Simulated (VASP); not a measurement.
These are PBEsol GGA, VASP's PBE PAW potentials (set 64) (plane waves; VASP) values and carry that method's errors.

VASP ran on this input.

INCAR:
```
ENCUT = 480   # plane-wave cut-off (eV)
EDIFF = 1E-7   # SCF stop (eV)
LCHARG = .False.
PSTRESS = 50   # kbar
SIGMA = 0.05   # width (eV)
LMAXMIX = 4
LREAL = .False.   # projection in real space or not
NELM = 100
LWAVE = .False.
NSW = 40   # most ionic steps
EDIFFG = -0.01   # ionic stop
IBRION = 2
PREC = Accurate
LASPH = .True.   # aspherical one-centre terms
SYSTEM = Mg2Ge
ALGO = Normal   # blocked Davidson
GGA = PS
ISIF = 3   # ions, shape and volume
ISMEAR = 0   # Gaussian
```

File KPOINTS:
```
Regular mesh
0
Gamma
  6 6 6
```

File POSCAR:
```
Mg2Ge
1
    0.0000000000     3.0954506123     3.0954506123
    3.0954506123     0.0000000000     3.0954506123
    3.0954506123     3.0954506123    -0.0000000000
Mg Ge
2 1
Direct
  0.2500000000   0.2500000000   0.2500000000
  0.7500000000   0.7500000000   0.7500000000
  0.0000000000   0.0000000000   0.0000000000
```

POTCAR, in this order: Mg Ge_d (PBE.64 set). Program: vasp_std.

Output

File OSZICAR:
```
       N       E                     dE             d eps       ncg     rms          rms(c)
DAV:   1     0.812785322000E+02    0.81279E+02   -0.87534E+03   436   0.229E+03
DAV:   2    -0.136304521279E+00   -0.81415E+02   -0.79140E+02   441   0.431E+02
DAV:   3    -0.944558771471E+01   -0.93093E+01   -0.92894E+01   516   0.100E+02
DAV:   4    -0.968477969902E+01   -0.23919E+00   -0.23915E+00   476   0.170E+01
DAV:   5    -0.969014889684E+01   -0.53692E-02   -0.53691E-02   524   0.271E+00    0.350E+00
DAV:   6    -0.925135645806E+01    0.43879E+00   -0.54346E-01   506   0.383E+00    0.183E+00
DAV:   7    -0.914890265636E+01    0.10245E+00   -0.31540E-01   476   0.401E+00    0.494E-01
DAV:   8    -0.914739181321E+01    0.15108E-02   -0.19078E-02   501   0.225E+00    0.126E-01
DAV:   9    -0.914698532592E+01    0.40649E-03   -0.25526E-03   506   0.735E-01    0.518E-02
DAV:  10    -0.914690765453E+01    0.77671E-04   -0.33516E-04   481   0.149E-01    0.986E-03
DAV:  11    -0.914691183970E+01   -0.41852E-05   -0.24151E-05   476   0.523E-02    0.931E-03
DAV:  12    -0.914690804667E+01    0.37930E-05   -0.16379E-05   516   0.265E-02    0.968E-04
DAV:  13    -0.914690801408E+01    0.32589E-07   -0.65575E-07   451   0.649E-03
   1 F= -.72956751E+01 E0= -.72952834E+01  d E =-.729568E+01
```

File OUTCAR:
```
------------------------ aborting loop because EDIFF is reached ----------------------------------------
  FORCE on cell =-STRESS in cart. coord.  units (eV):
  Direction    XX          YY          ZZ          XY          YZ          ZX
  --------------------------------------------------------------------------------------
  Total        1.8395104      1.8395104      1.8395104     -0.0000000     -0.0000000     -0.0000000
  in kB       49.6833877     49.6833877     49.6833877     -0.0000000     -0.0000000     -0.0000000
  external PRESSURE =      -0.3166123 kB  Pullay stress =      50.0000000 kB
  volume of cell :       59.32
      direct lattice vectors                 reciprocal lattice vectors
     0.000000000  3.095450612  3.095450612    -0.161527371  0.161527371  0.161527371
     3.095450612  0.000000000  3.095450612     0.161527371 -0.161527371  0.161527371
     3.095450612  3.095450612  0.000000000     0.161527371  0.161527371 -0.161527371
  FREE ENERGIE OF THE ION-ELECTRON SYSTEM (eV)
  ---------------------------------------------------
  free  energy   TOTEN  =        -9.1469080141 eV

  energy  without entropy=       -9.1461245172  energy(sigma->0) =       -9.14651627
  enthalpy is  TOTEN    =        -7.2956751334 eV   P V=        1.8512328807

 reached required accuracy - stopping structural energy minimisation
```
(Selected blocks of OUTCAR.)

**OUTCAR**
```
 val. band max:        4.0133562569   @ k =   0.5000   0.5000   0.0000

 cond. band min:       4.0144802646   @ k =   0.0000   0.0000   0.0000


 Fermi energy:         4.0139205423

 k-point     1 :       0.0000    0.0000    0.0000
  band No.  band energies     occupation
      1     -19.5903      2.00000
      2     -19.5903      2.00000
      3     -19.5903      2.00000
      4     -19.5671      2.00000
      5     -19.5671      2.00000
      6      -6.1520      2.00000
      7       4.0145      0.98737
      8       4.0145      0.98721
      9       4.0145      0.98721
     10       5.5270      0.00000
     11       7.0420      0.00000
     12       7.0420      0.00000
     13       7.0420      0.00000

 k-point     2 :       0.1667    0.0000    0.0000
  band No.  band energies     occupation
      1     -19.5902      2.00000
      2     -19.5899      2.00000
      3     -19.5899      2.00000
      4     -19.5670      2.00000
      5     -19.5670      2.00000
      6      -5.9002      2.00000
      7       2.0532      2.00000
      8       3.7528      2.00000
      9       3.7528      2.00000
     10       6.0080      0.00000
     11       7.4646      0.00000
     12       7.4646      0.00000
     13       8.1775      0.00000

 k-point     3 :       0.3333    0.0000    0.0000
  band No.  band energies     occupation
      1     -19.5901      2.00000
      2     -19.5891      2.00000
      3     -19.5891      2.00000
      4     -19.5669      2.00000
      5     -19.5669      2.00000
      6      -5.2437      2.00000
      7      -0.1251      2.00000
      8       3.3894      2.00000
      9       3.3894      2.00000
     10       5.5942      0.00000
     11       7.1781      0.00000
     12       7.1781      0.00000
     13       9.2938      0.00000

 k-point     4 :       0.5000    0.0000    0.0000
  band No.  band energies     occupation
      1     -19.5900      2.00000
      2     -19.5887      2.00000
      3     -19.5887      2.00000
...
```

The compound is Mg2Ge in the antifluorite structure. It was relaxed first under an external pressure of 5 GPa.
